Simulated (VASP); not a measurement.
Data:

```yaml
crystal:
  lattice:
    - [2.49821, 0.00000, 0.00000]
    - [0.00000, 2.49821, 0.00000]
    - [0.00000, 0.00000, 2.49821]
  atoms:
    - { symbol: Tc, position: [0.00000, 0.00000, 0.00000] }
```

Calculation: PBEsol GGA, VASP's PBE PAW potentials (set 64) (plane waves; VASP 6.6.1). Run with 400 eV cut-off, 16×16×16 Γ-centred mesh, tetrahedra with Blöchl corrections, potentials Tc_pv.

**Question.** The job: Tc (relaxed from the simple-cubic structure, space group Pm-3m), 1 atom, PBEsol, static run, 400 eV, 16×16×16 Γ-centred mesh. Roughly how much core time does it take on a busy server core?

**Answer.** About 20 core-seconds (one run on a shared machine, a rough figure). It had 165 irreducible k-points, 10 bands, up to 300 plane waves and 12 electronic steps.

The structure was generated: Tc was put into the simple-cubic type (Pm-3m), which need not be its known phase. It was relaxed first.
